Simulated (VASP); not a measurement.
Consider the following.

```
CoTi
1.0
    2.98611     0.00000     0.00000
    0.00000     2.98611     0.00000
    0.00000     0.00000     2.98611
Ti Co
1 1
Direct
  0.99825   0.99797   0.99206
  0.50175   0.50203   0.50794
```

Computed with PBE GGA, VASP's PBE PAW potentials (set 64) (plane waves; VASP 6.6.1). Settings: 300 eV cut-off, 8×8×8 Γ-centred mesh, Fermi-Dirac smearing of 0.10 eV, potentials Ti_sv Co.

At this cut-off the stress carries a Pulay error, which pulls relaxed volumes low. The run has a spin-polarised start.

Problem. Give the force on each atom (eV/Å).

Solution. 
| atom | Fx | Fy | Fz |
|---|---|---|---|
| Ti1 | 0.050 | 0.058 | 0.224 |
| Co2 | -0.050 | -0.058 | -0.224 |

Problem. Give the stress tensor in GPa (positive for a compressed cell).

Solution. 
```
-0.54   0.00   0.01
 0.00  -0.54   0.02
 0.01   0.02  -0.61
```
The pressure is its mean diagonal, -0.57 GPa.

The structure comes from a computed database's TiCo entry; how it stands against other phases isn't given here. The cell was not relaxed at this level, atoms are displaced from their ideal sites.
